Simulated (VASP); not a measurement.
# YNiC2 with rev-vdW-DF2 + U: from relaxation to properties, part 4 of 11

What structure and properties does rev-vdW-DF2 + U give YNiC2, and how near are they to the measured ones? The start is a computed cell from the Materials Project.

VASP 6.6.1, plane waves and PAW; the level of theory is named at each step.

Still holding for the runs below: A U on the itinerant d states of such a compound is hard to justify; it moves the bands at the Fermi level.

So far. Step 4 (Magnetic order: antiferromagnetic, q = (1/2, 1/2, 1/2)): The energy lies -1.4 meV an atom from the first pattern, a difference of sampling, since both runs hold the same state. The moments fall under 0.1 μB, and the mesh shows no gap.

### Step 5. Magnetic order: antiferromagnetic, q = (1/2, 1/2, 0)

Level of this step: rev-vdW-DF2, DFT+U (Ni d 5 eV), spin-polarised from an antiferromagnetic start; plane waves and PAW (Y_sv, Ni, C) (VASP).

Next, a pattern with opposite moments, which needs a doubled cell; q is given in the reciprocal vectors of the primitive cell.

INCAR reads:

```
SYSTEM = YNiC2
PREC = Accurate
ENCUT = 520
EDIFF = 1E-06
NELM = 100
ISMEAR = 0
SIGMA = 0.05
LREAL = .FALSE.
ALGO = Normal
GGA = MK
AGGAC = 0
LUSE_VDW = .TRUE.
PARAM1 = 0.1234
PARAM2 = 0.711357
ZAB_VDW = -1.8867
LASPH = .TRUE.
NBANDS = 41
ISPIN = 2
MAGMOM = 0 0 1 -1 0 0 0 0
LDAU = .TRUE.
LDAUTYPE = 2
LDAUL = -1 2 -1
LDAUU = 0 5 0
LDAUJ = 0 0 0
LDAUPRINT = 1
LMAXMIX = 4
LORBIT = 11
LWAVE = .FALSE.
LCHARG = .FALSE.
KPAR = 8
ISIF = 2
```

POSCAR reads:

```
YNiC2
1.0
    7.2210355200      0.0000000000      0.0000000000
    3.6105177600      2.2427958100      2.9912346600
    0.0000000000     -2.2427958100      2.9912346600
Y Ni C
2 2 4
Direct
    0.9984317650      0.0031364700      0.0031364700
    0.4984317650      0.0031364700      0.0031364700
    0.9432839550      0.6134320900      0.6134320900
    0.4432839550      0.6134320900      0.6134320900
    0.0220798100      0.4558403800      0.1505910600
    0.5220798100      0.4558403800      0.1505910600
    0.1747044700      0.1505910600      0.4558403800
    0.6747044700      0.1505910600      0.4558403800
```

KPOINTS reads:

```
Automatic mesh
0
Gamma
6 6 6
0 0 0
```

PAW data sets: Y_sv, Ni and C (PBE family, release 64).

The run is started by

```console
mpirun -np 8 vasp_std
```

The log of the run:

```text
[... set-up lines as in an earlier step ...]
 entering main loop
       N       E                     dE             d eps       ncg     rms          rms(c)
DAV:   1     0.483532182076E+03    0.48353E+03   -0.27098E+04 11152   0.159E+03
DAV:   2     0.475312976298E+01   -0.47878E+03   -0.45357E+03 11437   0.400E+02
DAV:   3    -0.508706045640E+02   -0.55624E+02   -0.53686E+02 14542   0.134E+02
DAV:   4    -0.543928837957E+02   -0.35223E+01   -0.34846E+01 15659   0.295E+01
DAV:   5    -0.545898175724E+02   -0.19693E+00   -0.19673E+00 16952   0.639E+00    0.474E+01
DAV:   6    -0.536941237664E+02    0.89569E+00   -0.87909E+01 15402   0.117E+02    0.386E+01
DAV:   7    -0.454348740535E+02    0.82592E+01   -0.44868E+01 14938   0.106E+02    0.286E+01
DAV:   8    -0.456753989371E+02   -0.24052E+00   -0.79590E+00 17761   0.140E+01    0.200E+01
DAV:   9    -0.455517094954E+02    0.12369E+00   -0.14824E+00 15046   0.150E+01    0.472E+00
DAV:  10    -0.455548865253E+02   -0.31770E-02   -0.32271E-01 15352   0.791E+00    0.223E+00
DAV:  11    -0.455583956574E+02   -0.35091E-02   -0.29152E-02 15758   0.111E+00    0.114E+00
DAV:  12    -0.455586906475E+02   -0.29499E-03   -0.93050E-03 13821   0.128E+00    0.323E-01
DAV:  13    -0.455587519157E+02   -0.61268E-04   -0.23864E-03 16551   0.442E-01    0.240E-01
DAV:  14    -0.455588012556E+02   -0.49340E-04   -0.31311E-04 16349   0.178E-01    0.109E-01
DAV:  15    -0.455588122498E+02   -0.10994E-04   -0.35685E-05 17719   0.449E-02    0.259E-02
DAV:  16    -0.455588174890E+02   -0.52392E-05   -0.14902E-05 15685   0.408E-02    0.129E-02
DAV:  17    -0.455588187676E+02   -0.12787E-05   -0.31042E-06 11887   0.125E-02    0.790E-03
DAV:  18    -0.455588188878E+02   -0.12015E-06   -0.83290E-07  8159   0.133E-02
   1 F= -.45558819E+02 E0= -.45557481E+02  d E =-.267669E-02  mag=     0.0000
```

Elapsed: 4.6 min, on 8 MPI ranks of AMD EPYC 7R43, shared host; peak memory 7 GiB; 36 min of CPU time.

OUTCAR, selected parts (step 5):

```text
   k-points           NKPTS =     68   k-points in BZ     NKDIM =     68   number of bands    NBANDS=     41

   ENCUT  =  520.0 eV  38.22 Ry    6.18 a.u.  13.43  9.66  6.95*2*pi/ulx,y,z

   NELECT =      58.0000    total number of electrons

atom =   3  type =  2  l = 2

 onsite density matrix

spin component  1

  0.8860  0.0000 -0.0000 -0.0004 -0.0000
  0.0000  0.7582  0.0008  0.0000 -0.0003
 -0.0000  0.0008  0.8996  0.0000  0.0186
 -0.0004  0.0000  0.0000  0.9353 -0.0000
 -0.0000 -0.0003  0.0186 -0.0000  0.8918

spin component  2

 occupancies and eigenvectors

  o =  0.7582  v = -0.0000 -1.0000  0.0059 -0.0000 -0.0034  0.0000  0.0000  0.0000  0.0000  0.0000      0.0000  0.0000  0.0000  0.0000  0.0000  0.0000  0.0000  0.0000  0.0000  0.0000
  o =  0.7582  v =  0.0000  0.0000  0.0000  0.0000  0.0000 -0.0000 -1.0000  0.0059 -0.0000 -0.0033      0.0000  0.0000  0.0000  0.0000  0.0000  0.0000  0.0000  0.0000  0.0000  0.0000
  o =  0.8767  v =  0.0000  0.0000  0.0000  0.0000  0.0000  0.0000  0.0063  0.6306 -0.0000 -0.7761      0.0000  0.0000  0.0000  0.0000  0.0000  0.0000  0.0000  0.0000  0.0000  0.0000
  o =  0.8767  v =  0.0000  0.0063  0.6306 -0.0000 -0.7761  0.0000  0.0000  0.0000  0.0000  0.0000      0.0000  0.0000  0.0000  0.0000  0.0000  0.0000  0.0000  0.0000  0.0000  0.0000
  o =  0.8860  v =  1.0000 -0.0000 -0.0000  0.0080  0.0000  0.0000  0.0000  0.0000  0.0000  0.0000      0.0000  0.0000  0.0000  0.0000  0.0000  0.0000  0.0000  0.0000  0.0000  0.0000
  o =  0.8860  v =  0.0000  0.0000  0.0000  0.0000  0.0000  1.0000 -0.0000 -0.0000  0.0080  0.0000      0.0000  0.0000  0.0000  0.0000  0.0000  0.0000  0.0000  0.0000  0.0000  0.0000
  o =  0.9148  v =  0.0000  0.0000  0.0000  0.0000  0.0000 -0.0000  0.0024  0.7761 -0.0000  0.6306      0.0000  0.0000  0.0000  0.0000  0.0000  0.0000  0.0000  0.0000  0.0000  0.0000
  o =  0.9148  v = -0.0000  0.0024  0.7761 -0.0000  0.6306  0.0000  0.0000  0.0000  0.0000  0.0000      0.0000  0.0000  0.0000  0.0000  0.0000  0.0000  0.0000  0.0000  0.0000  0.0000
  o =  0.9353  v =  0.0000  0.0000  0.0000  0.0000  0.0000 -0.0080 -0.0000 -0.0000  1.0000 -0.0000      0.0000  0.0000  0.0000  0.0000  0.0000  0.0000  0.0000  0.0000  0.0000  0.0000
  o =  0.9353  v = -0.0080 -0.0000 -0.0000  1.0000 -0.0000  0.0000  0.0000  0.0000  0.0000  0.0000      0.0000  0.0000  0.0000  0.0000  0.0000  0.0000  0.0000  0.0000  0.0000  0.0000

atom =   4  type =  2  l = 2

 onsite density matrix

spin component  1

spin component  2

 occupancies and eigenvectors

  o =  0.7582  v =  0.0000  0.0000  0.0000  0.0000  0.0000 -0.0000 -1.0000  0.0059 -0.0000 -0.0034      0.0000  0.0000  0.0000  0.0000  0.0000  0.0000  0.0000  0.0000  0.0000  0.0000
  o =  0.7582  v =  0.0000  1.0000 -0.0059  0.0000  0.0033  0.0000  0.0000  0.0000  0.0000  0.0000      0.0000  0.0000  0.0000  0.0000  0.0000  0.0000  0.0000  0.0000  0.0000  0.0000
  o =  0.8767  v =  0.0000  0.0063  0.6306 -0.0000 -0.7761  0.0000  0.0000  0.0000  0.0000  0.0000      0.0000  0.0000  0.0000  0.0000  0.0000  0.0000  0.0000  0.0000  0.0000  0.0000
  o =  0.8767  v =  0.0000  0.0000  0.0000  0.0000  0.0000  0.0000  0.0063  0.6306 -0.0000 -0.7761      0.0000  0.0000  0.0000  0.0000  0.0000  0.0000  0.0000  0.0000  0.0000  0.0000
  o =  0.8860  v =  0.0000  0.0000  0.0000  0.0000  0.0000  1.0000 -0.0000 -0.0000  0.0080  0.0000      0.0000  0.0000  0.0000  0.0000  0.0000  0.0000  0.0000  0.0000  0.0000  0.0000
  o =  0.8860  v = -1.0000  0.0000 -0.0000 -0.0080 -0.0000  0.0000  0.0000  0.0000  0.0000  0.0000      0.0000  0.0000  0.0000  0.0000  0.0000  0.0000  0.0000  0.0000  0.0000  0.0000
  o =  0.9148  v =  0.0000  0.0024  0.7761 -0.0000  0.6306  0.0000  0.0000  0.0000  0.0000  0.0000      0.0000  0.0000  0.0000  0.0000  0.0000  0.0000  0.0000  0.0000  0.0000  0.0000
  o =  0.9148  v =  0.0000  0.0000  0.0000  0.0000  0.0000 -0.0000  0.0024  0.7761 -0.0000  0.6306      0.0000  0.0000  0.0000  0.0000  0.0000  0.0000  0.0000  0.0000  0.0000  0.0000
  o =  0.9353  v = -0.0080 -0.0000  0.0000  1.0000  0.0000  0.0000  0.0000  0.0000  0.0000  0.0000      0.0000  0.0000  0.0000  0.0000  0.0000  0.0000  0.0000  0.0000  0.0000  0.0000
  o =  0.9353  v =  0.0000  0.0000  0.0000  0.0000  0.0000 -0.0080 -0.0000 -0.0000  1.0000 -0.0000      0.0000  0.0000  0.0000  0.0000  0.0000  0.0000  0.0000  0.0000  0.0000  0.0000

 E-fermi :   6.6346

 spin component 1
 k-point     1 :       0.0000    0.0000    0.0000
  band No.  band energies     occupation
    ...
     25       4.2414      1.00000
     26       4.7690      1.00000
     27       5.0730      1.00000
     28       5.1203      1.00000
     29       5.4261      1.00000
     30       6.9938      0.00000
     31       7.2279      0.00000
     32       8.6014      0.00000
     33       9.1912      0.00000
     34       9.4418      0.00000
    ...

 k-point     2 :       0.1667   -0.0000   -0.0000
  band No.  band energies     occupation
    ...
     25       4.1914      1.00000
     26       4.4937      1.00000
     27       5.1171      1.00000
     28       5.1270      1.00000
     29       5.5610      1.00000
     30       7.0376      0.00000
     31       7.3846      0.00000
     32       8.3743      0.00000
     33       8.8655      0.00000
     34       9.4622      0.00000
    ...

Total vdW correction in eV:      7.8819144

  Total       -2.7077131     -1.6955352     -2.2510100      0.0000000      0.0056498      0.0000000
  in kB      -44.7758175    -28.0380428    -37.2235947      0.0000000      0.0934273      0.0000000
  external PRESSURE =     -36.6791517 kB  Pullay stress =       0.0000000 kB

 POSITION                                       TOTAL-FORCE (eV/Angst)
 -----------------------------------------------------------------------------------
      7.22104      0.00000      0.01876        -0.000000     -0.001355     -0.016752
      3.61052      0.00000      0.01876        -0.000000     -0.001355     -0.016752
      9.02629      0.00000      3.66984         0.000000      0.008584     -0.202999
      5.41578      0.00000      3.66984         0.000000      0.008584     -0.202999
      1.80526      0.68461      1.81398        -0.000000     -0.028222      0.104269
      5.41578      0.68461      1.81398        -0.000000     -0.028222      0.104269
      1.80526     -0.68461      1.81398         0.000000      0.020993      0.115482
      5.41578     -0.68461      1.81398         0.000000      0.020993      0.115482
 -----------------------------------------------------------------------------------
    total drift:                                0.000039      0.000790      0.000354

  FREE ENERGIE OF THE ION-ELECTRON SYSTEM (eV)
  ---------------------------------------------------
  free  energy   TOTEN  =       -45.5588188878 eV

  energy  without entropy=      -45.5561421984  energy(sigma->0) =      -45.55748054

Total vdW correction in eV:      7.8819557

 magnetization (x)
# of ion       s       p       d       f       tot
--------------------------------------------------
    1        0.000   0.000   0.000   0.000   0.000
    2        0.000   0.000   0.000   0.000   0.000
    3        0.000   0.000  -0.000   0.000  -0.000
    4       -0.000  -0.000   0.000   0.000   0.000
    5        0.000   0.000   0.000   0.000   0.000
    6       -0.000  -0.000   0.000   0.000  -0.000
    7        0.000   0.000   0.000   0.000   0.000
    8       -0.000  -0.000   0.000   0.000  -0.000
--------------------------------------------------
tot          0.000   0.000   0.000   0.000   0.000

[... 1 part as in an earlier step ...]

[... 14 further parts left out ...]
```

Numbers from this step:

```
SCF cycles           : 18
irreducible k-points : 68
symmetry operations  : 2
free energy (TOTEN)  : -45.56 eV
Fermi energy         : 6.635 eV
pressure             : -3.668 GPa
```

Force by atom:

```csv
atom,x (eV/Å),y (eV/Å),z (eV/Å),size
Y1,0.000,-0.001,-0.017,0.017
Y2,0.000,-0.001,-0.017,0.017
Ni3,0.000,0.009,-0.203,0.203
Ni4,0.000,0.009,-0.203,0.203
C5,0.000,-0.028,0.104,0.108
C6,0.000,-0.028,0.104,0.108
C7,0.000,0.021,0.115,0.117
C8,0.000,0.021,0.115,0.117
```

The energy lies -0.6 meV an atom from the first pattern, a difference of sampling, since both runs hold the same state. The moments fall under 0.1 μB, and the mesh shows no gap.

### Step 6. The orders side by side

This step: collinear orders at rev-vdW-DF2, DFT+U (Ni d 5 eV); plane waves and PAW (VASP 6.6.1).

Derived from the runs above.

Patterns, by row:

```csv
start,atoms,energy less that of the first (meV/atom),largest site moment (μB),end state
ferromagnetic,4,0,0,non-magnetic
"antiferromagnetic, q = (0, 0, 1/2)",8,0,0,non-magnetic
"antiferromagnetic, q = (1/2, 1/2, 1/2)",8,-1.4,0,non-magnetic
"antiferromagnetic, q = (1/2, 1/2, 0)",8,-0.6,0,non-magnetic
```

All patterns lost their moments. Runs that ended non-magnetic differ by up to 1.4 meV an atom among themselves, which is the error from the unlike meshes of the cells. The session goes on with moments started at or near zero.

[end of part 4 of 11]

[Lines on the potential files, build, host, timing and source positions are cut from VASP's logs without a mark.]

[Logs are printed without paths, hosts, clocks, repeated set-up lines and the standing remarks that a program may print on its own settings, such as how far it seeks lower states.]

[Hosts, paths, dates, database ids (printed as entryN), source tags and the programs' standing remarks are cut or masked in the printed files.]

[A measured line is paired with the nearest computed mode of its activity, which favours agreement.]

[In band tables of VASP the shares of atoms and orbitals are scaled to a sum of 1 inside the atoms' spheres.]
